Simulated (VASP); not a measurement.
Given:

```
CELL_PARAMETERS angstrom
      1.64299    -2.80306     0.00000
      1.64299     2.80306     0.00000
      0.00000     0.00000     5.30473
ATOMIC_POSITIONS crystal
  Zn 0.66667 0.33333 0.50125
  Zn 0.33333 0.66667 0.00125
  O  0.66667 0.33333 0.88075
  O  0.33333 0.66667 0.38075
```

Computed with PBE GGA, VASP's PBE PAW potentials (set 64) (plane waves; VASP 6.6.1). Run with 600 eV cut-off, 8×8×4 Γ-centred mesh, Gaussian smearing of 0.050 eV, potentials Zn O.

What does the run give for the energy per atom (σ→0), pressure?

```json
{
  "energy per atom (σ→0)": "-4.464 eV/atom",
  "pressure": "2.03 GPa"
}
```

Total energies compare only between runs with the same potentials, cut-off and functional.

The compound is ZnO in the wurtzite structure. This cell was strained or had an atom moved on purpose.
